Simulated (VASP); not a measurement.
# KScSeO (R3m) in VASP: single point with r2SCAN

Aim: the single point of KScSeO with r2SCAN.

All numbers are computed with VASP 6.6.1; they aren't measurements. Logs are shortened: lines on timing, memory, paths and dates and some standing lists are left out, and cuts for length are marked.

### Step 1. The cell of the first run

The structure is trigonal, space group R3m (No. 160). The conventional cell has a = 3.575 Å, b = 3.575 Å, c = 21.100 Å, α = 90.00°, β = 90.00°, γ = 120.00°. K (site symmetry 3m) has 3 O at 2.89 Å and 3 Se at 3.15 Å and 6 K at 3.58 Å and 3 Sc at 3.62 Å within 3.8 Å. Sc (site symmetry 3m) has 3 O at 2.27 Å and 3 Se at 2.67 Å within 3.0 Å. Se (site symmetry 3m) has 3 Sc at 2.67 Å and 3 K at 3.15 Å and 3 O at 3.35 Å and 6 Se at 3.58 Å within 3.6 Å. O (site symmetry 3m) has 3 Sc at 2.27 Å and 3 K at 2.89 Å within 3.0 Å.

### Step 2. Single point, r2SCAN

The input, POSCAR:

```
KScSeO
1.0
    7.3300786600      0.0000000000      0.0000000000
    0.8718855790      3.4672460680      0.0000000000
    0.8718855790      1.6239993660      3.0634002930
K Sc Se O
1 1 1 1
Direct
    0.9679926442      0.0106691186      0.0106691186
    0.5457962135      0.4847345955      0.4847345955
    0.3059002402      0.2313665866      0.2313665866
    0.6803109021      0.7732296993      0.7732296993
```

The input, INCAR.step1:

```
SYSTEM = KScSeO
  ALGO = Normal
  EDIFF = 1E-4
  ENCUT = 520
  GGA = PE
  ISMEAR = 0
  LASPH = .True.
  LCHARG = .False.
  LREAL = .False.
  LWAVE = .True.
  NBANDS = 24
  NELM = 80
  PREC = Accurate
  SIGMA = 0.01
```

The input, INCAR.step2:

```
SYSTEM = KScSeO
  ALGO = Normal
  EDIFF = 1E-6
  ENCUT = 520
  ISIF = 2
  ISMEAR = 0
  ISTART = 1
  LASPH = .True.
  LCHARG = .True.
  LELF = .True.
  LMIXTAU = .True.
  LREAL = .False.
  LVHAR = .True.
  LWAVE = .False.
  METAGGA = R2SCAN
  NBANDS = 24
  NELM = 80
  PREC = Accurate
  SIGMA = 0.01
```

The input, KPOINTS:

```
k-points
0
Gamma
  8 8 8
  0 0 0
```

Potentials or basis: VASP PAW PBE potentials, release 64 (K_sv, Sc_sv, Se, O).

Command:

```console
$ cat potpaw_PBE.64/K_sv/POTCAR potpaw_PBE.64/Sc_sv/POTCAR potpaw_PBE.64/Se/POTCAR potpaw_PBE.64/O/POTCAR > POTCAR
$ cp INCAR.step1 INCAR
$ mpirun -np 1 vasp_std > vasp.out
$ cp INCAR.step2 INCAR
$ mpirun -np 1 vasp_std > vasp.out
```

OUTCAR:

```text
SYSTEM = KScSeO
   EDIFF = 1E-6
   ENCUT = 520
   ISIF = 2
   ISMEAR = 0
   ISTART = 1
   LASPH = .True.
   LREAL = .False.
   METAGGA = R2SCAN
   NELM = 80
   PREC = Accurate

 ion  position               nearest neighbor table
   1  0.968  0.011  0.011-   3 3.15   3 3.15   3 3.15   2 3.62   2 3.62   2 3.62
   2  0.546  0.485  0.485-   4 2.27   4 2.27   4 2.27   3 2.67   3 2.67   3 2.67   1 3.62   1 3.62
                             1 3.62
   3  0.306  0.231  0.231-   2 2.67   2 2.67   2 2.67   1 3.15   1 3.15   1 3.15
   4  0.680  0.773  0.773-   2 2.27   2 2.27   2 2.27

  LATTYP: Found a trigonal (rhomboedric) cell.
 ALAT       =     7.3300786604
 COS(alpha) =     0.8810537213

  Lattice vectors:

 A1 = (   6.4581930810,  -3.4672460680,   0.0000000000)
 A2 = (   6.4581930810,  -1.6239993660,  -3.0634002930)
 A3 = (   7.3300786600,   0.0000000000,   0.0000000000)

Analysis of symmetry for initial positions (statically):
=====================================================================
 Subroutine PRICEL returns:
 Original cell was already a primitive cell.

 Routine SETGRP: Setting up the symmetry group for a
 trigonal (rhombohedral) supercell.

 Subroutine GETGRP returns: Found  6 space group operations
 (whereof  6 operations were pure point group operations)
 out of a pool of 12 trial point group operations.

The static configuration has the point symmetry C_3v.

Analysis of symmetry for dynamics (positions and initial velocities):
=====================================================================
 Subroutine PRICEL returns:
 Original cell was already a primitive cell.

 Routine SETGRP: Setting up the symmetry group for a
 trigonal (rhombohedral) supercell.

 Subroutine GETGRP returns: Found  6 space group operations
 (whereof  6 operations were pure point group operations)
 out of a pool of 12 trial point group operations.

The dynamic configuration has the point symmetry C_3v.

 Subroutine INISYM returns: Found  6 space group operations
 (whereof  6 operations are pure point group operations),
 and found     1 'primitive' translations

----------------------------------------------------------------------------------------

                                     Primitive cell

  volume of cell :      77.8569

  direct lattice vectors                    reciprocal lattice vectors
     7.330078660  0.000000000  0.000000000     0.136424184 -0.034305693 -0.020641721
     0.871885579  3.467246068  0.000000000     0.000000000  0.288413334 -0.152896464
     0.871885579  1.623999366  3.063400293     0.000000000  0.000000000  0.326434649

  length of vectors
     7.330078660  3.575189472  3.575189472     0.142177773  0.326434649  0.326434649

  position of ions in fractional coordinates (direct lattice)
     0.967992644  0.010669119  0.010669119
     0.545796213  0.484734596  0.484734596
     0.305900240  0.231366587  0.231366587
     0.680310902  0.773229699  0.773229699

  ion indices of the primitive-cell ions
   primitive index   ion index
                 1           1
                 2           2
                 3           3
                 4           4

----------------------------------------------------------------------------------------

 KPOINTS: k-points

Automatic generation of k-mesh.
 Grid dimensions read from file:
 generate k-points for:    8    8    8

 Generating k-lattice:

  Cartesian coordinates                     Fractional coordinates (reciprocal lattice)
     0.017053023 -0.004288212 -0.002580215     0.125000000  0.000000000  0.000000000
     0.000000000  0.036051667 -0.019112058     0.000000000  0.125000000  0.000000000
     0.000000000  0.000000000  0.040804331     0.000000000  0.000000000  0.125000000

  Length of vectors
     0.017772222  0.040804331  0.040804331

  Shift w.r.t. Gamma in fractional coordinates (k-lattice)
     0.000000000  0.000000000  0.000000000

 Subroutine IBZKPT returns following result:
 ===========================================

 Found     65 irreducible k-points:

 Following reciprocal coordinates:
            Coordinates               Weight
  0.000000  0.000000  0.000000      1.000000
  0.125000  0.000000  0.000000      2.000000
  0.250000  0.000000  0.000000      2.000000
  0.375000  0.000000  0.000000      2.000000
  0.500000  0.000000  0.000000      1.000000
  0.000000  0.125000  0.000000      6.000000
[... 16 lines left out ...]
  0.125000  0.375000  0.000000      6.000000
  0.250000  0.375000  0.000000      6.000000
 [... further k-points ...]
   k-points           NKPTS =     65   k-points in BZ     NKDIM =     65   number of bands    NBANDS=     24
   number of dos      NEDOS =    301   number of ions     NIONS =      4
   total plane-waves  NPLWV =  43904
   dimension x,y,z NGX =    56 NGY =   28 NGZ =   28
   dimension x,y,z NGXF=   112 NGYF=   56 NGZF=   56
   ions per type =               1   1   1   1
   NGX,Y,Z   is equivalent  to a cutoff of  12.70, 13.02, 13.02 a.u.
   NGXF,Y,Z  is equivalent  to a cutoff of  25.40, 26.04, 26.04 a.u.
 SYSTEM =  KScSeO
   PREC   = accura    normal or accurate (medium, high low for compatibility)
   ISTART =      1    job   : 0-new  1-cont  2-samecut
   ICHARG =      0    charge: 1-file 2-atom 10-const
   ISPIN  =      1    spin polarized calculation?
   LNONCOLLINEAR =      F non collinear calculations
   LSORBIT =      F    spin-orbit coupling
   LASPH  =      T    aspherical Exc in radial PAW
   ENCUT  =  520.0 eV  38.22 Ry    6.18 a.u.  13.63  6.65  6.65*2*pi/ulx,y,z
   NELM   =     80;   NELMIN=  2; NELMDL=  0     # of ELM steps
   EDIFF  = 0.1E-05   stopping-criterion for ELM
   LREAL  =      F    real-space projection
   EDIFFG = 0.1E-04   stopping-criterion for IOM
   NSW    =      0    number of steps for IOM
   IBRION =     -1    ionic relax: 0-MD 1-quasi-New 2-CG
   NFREE  =      0    steps in history (QN), initial steepest desc. (CG)
   ISIF   =      2    stress and relaxation
   ISYM   =      2    0-nonsym 1-usesym 2-fastsym
   POTIM  = 0.5000    time-step for ionic-motion
   TEBEG  =    0.0;   TEEND  =   0.0 temperature during run
   PSTRESS=    0.0 pullay stress
   NELECT =      32.0000    total number of electrons
   NUPDOWN=      -1.0000    fix difference up-down
   EMIN   =  10.00;   EMAX   =-10.00  energy-range for DOS
   EFERMI =   0.00;   METHOD = LEGACY
   ISMEAR =     0;   SIGMA  =   0.01  broadening in eV -4-tet -1-fermi 0-gaus
   EFERMI_NEDOS =   21; number of points for ismear=-14 and -15
   IALGO  =     38    algorithm
   IMIX   =      4    mixing-type and parameters
     AMIX     =   0.40;   BMIX     =  1.00
     AMIX_MAG =   1.60;   BMIX_MAG =  1.00
  volume/ion in A,a.u.               =      19.46       131.35
  Fermi-wavevector in a.u.,A,eV,Ry     =   1.217192  2.300160 20.157803  1.481557
  Thomas-Fermi vector in A             =   2.352521
   LORBIT       =      0    0 simple, 1 ext, 2 COOP (PROOUT), +10 PAW based schemes
   METAGGA = R2SCAN    functional components
   LHFCALC =     F    Hartree Fock is set to
   AEXX    =    0.0000 exact exchange contribution
   IVDW    =     0    specifies the selected vdW correction
   LEPSILON=     F    determine dielectric tensor
   LRPA    =     F    only Hartree local field effects (RPA)
 non-spin polarized calculation
 Gauss-broadening in eV      SIGMA  =   0.01
  energy-cutoff  :      520.00
  volume of cell :       77.86
 maximum number of plane-waves:      2126
 NGX is ok and might be reduce to    56
   NGX = 27   NGY = 13   NGZ = 13

 number of electron      32.0000000 magnetization

 Free energy of the ion-electron system (eV)
  ---------------------------------------------------
  ext. energy  EPLUGINS =         0.00000000
  ---------------------------------------------------
  free energy    TOTEN  =       -46.64216631 eV

  energy without entropy =      -46.64216631  energy(sigma->0) =      -46.64216631

 E-fermi :   3.5294     XC(G=0): -10.1078

 val. band max:        3.3753069502   @ k =   0.0000   0.0000   0.0000
 cond. band min:       4.8508688404   @ k =   0.5000   0.5000   0.0000
 fundamental gap:      1.4755618901
 Fermi energy:         3.5294293385

 k-point     1 :       0.0000    0.0000    0.0000
  band No.  band energies     occupation
      1     -48.4437      2.00000
      2     -28.9164      2.00000
      3     -26.1604      2.00000
      4     -25.9924      2.00000
      5     -25.9923      2.00000
      6     -15.5850      2.00000
[... 16 lines left out ...]
     23       8.2947      0.00000
     24      10.2638      0.00000

 k-point     2 :       0.1250    0.0000    0.0000
  band No.  band energies     occupation
      1     -48.4437      2.00000
      2     -28.9164      2.00000
      3     -26.1604      2.00000
      4     -25.9924      2.00000
      5     -25.9923      2.00000
      6     -15.5862      2.00000
[... 16 lines left out ...]
     23       8.2315      0.00000
     24      10.2508      0.00000

 k-point     3 :       0.2500    0.0000    0.0000
  band No.  band energies     occupation
      1     -48.4437      2.00000
      2     -28.9165      2.00000
      3     -26.1603      2.00000
      4     -25.9924      2.00000
      5     -25.9923      2.00000
      6     -15.5886      2.00000
[... 16 lines left out ...]
     23       8.0491      0.00000
     24      10.2151      0.00000
[... 514 lines left out ...]
 k-point    23 :       0.1250    0.3750    0.0000
  band No.  band energies     occupation
      1     -48.4312      2.00000
      2     -28.8454      2.00000
      3     -26.1569      2.00000
      4     -26.1188      2.00000
      5     -26.0225      2.00000
      6     -15.4078      2.00000
[... 16 lines left out ...]
     23       8.5301      0.00000
     24      10.2325      0.00000

 k-point    24 :       0.2500    0.3750    0.0000
  band No.  band energies     occupation
      1     -48.4312      2.00000
      2     -28.8454      2.00000
      3     -26.1570      2.00000
      4     -26.1188      2.00000
      5     -26.0225      2.00000
      6     -15.4077      2.00000
[... 16 lines left out ...]
     23       8.4612      0.00000
     24      10.1341      0.00000

 [... further k-points ...]

------------------------ aborting loop because EDIFF is reached ----------------------------------------

  FORCE on cell =-STRESS in cart. coord.  units (eV):
  Direction    XX          YY          ZZ          XY          YZ          ZX
  --------------------------------------------------------------------------------------
  -------------------------------------------------------------------------------------
  Total       -0.6346117     -0.4182989     -0.4089837      0.0580665     -0.0087858      0.0349386
  in kB      -13.0593515     -8.6079606     -8.4162677      1.1949215     -0.1807981      0.7189838
  external PRESSURE =     -10.0278599 kB  Pullay stress =       0.0000000 kB

 VOLUME and BASIS-vectors are now :
 -----------------------------------------------------------------------------
  energy-cutoff  :      520.00
  volume of cell :       77.86
      direct lattice vectors                 reciprocal lattice vectors
     7.330078660  0.000000000  0.000000000     0.136424184 -0.034305693 -0.020641721
     0.871885579  3.467246068  0.000000000     0.000000000  0.288413334 -0.152896464
     0.871885579  1.623999366  3.063400293     0.000000000  0.000000000  0.326434649

 POSITION                                       TOTAL-FORCE (eV/Angst)
 -----------------------------------------------------------------------------------
      7.11407      0.05432      0.03268        -0.025009      0.006289      0.003784
      4.84600      2.46790      1.48494        -0.080492      0.020241      0.012179
      2.64572      1.17794      0.70877         0.081571     -0.020512     -0.012342
      6.33507      3.93670      2.36871         0.023930     -0.006017     -0.003621
 -----------------------------------------------------------------------------------
    total drift:                               -0.000043      0.000023      0.000014

  FREE ENERGIE OF THE ION-ELECTRON SYSTEM (eV)
  ---------------------------------------------------
  free  energy   TOTEN  =       -46.6421663103 eV

  energy  without entropy=      -46.6421663103  energy(sigma->0) =      -46.64216631
```

It took 6.5 min on 1 thread of Intel Xeon Platinum 8259CL at 2.50GHz (Skylake/Cascade Lake), shared host; peak memory 0.31 GiB.

What came out:

* Free energy: -46.6422 eV
* Pressure: -1.0 GPa
* Largest force: 0.085 eV/Å
* Band gap on the k mesh: 1.48 eV (least direct gap 1.86 eV)

Forces in eV/Å, atoms in the order of the input:
```
K   -0.025  0.006  0.004
Sc  -0.080  0.020  0.012
Se   0.082 -0.021 -0.012
O    0.024 -0.006 -0.004
```

Stress tensor (GPa, compression positive):
```
-1.31  0.12  0.07
 0.12 -0.86 -0.02
 0.07 -0.02 -0.84
```

Levels at points of the mesh, in eV from the valence-band top:
```csv
k point,band 13,band 14,band 15,band 16,band 17,band 18,band 19,band 20
"(0.00, 0.00, 0.00)",-3.91,-2.11,0.00,0.00,1.86,2.35,2.35,2.68
"(0.50, 0.00, 0.00)",-3.90,-2.93,-0.05,-0.05,2.35,2.37,2.37,3.48
"(0.00, 0.50, 0.00)",-3.72,-3.22,-2.47,-1.21,1.79,2.76,3.35,3.88
"(0.50, 0.50, 0.00)",-3.72,-3.24,-2.34,-1.20,1.48,3.06,3.36,4.05
```

Caveat: the PAW data sets were made with another functional, which shifts forces and pressure a little.
